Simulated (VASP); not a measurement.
A 63-atom supercell of GaSb (zinc blende) holds Ga vacancy in charge state +1. It is relaxed twice, with the total moment held at 0 and at 2 μB. All values below come from PBE GGA, VASP's PBE PAW potentials (set 64) (plane waves; VASP). Settings: PREC = Normal, LREAL = Auto, ISYM = 0, NELECT = 252.0, EDIFF = 1E-5, 400 eV cut-off, 1×1×1 Γ-centred mesh, Gaussian smearing of 0.050 eV, potentials Ga Sb.

The cell is charged, with a uniform compensating background. The supercell is sampled at Γ alone, which is coarse: total energies, pressure and levels can be off, energies of defects by several tenths of an eV.

Task: Which spin state lies lower, and by how much?

Result: The state with 0 μB (run without spin polarisation) lies lower, by 0.20 eV. The 2 μB run stayed nearly tetrahedral around the vacancy, with levels partly filled through the smearing. A distorted 2 μB state may lie lower and narrow this difference.

The cell is a supercell with a defect, built from GaSb (zinc blende).
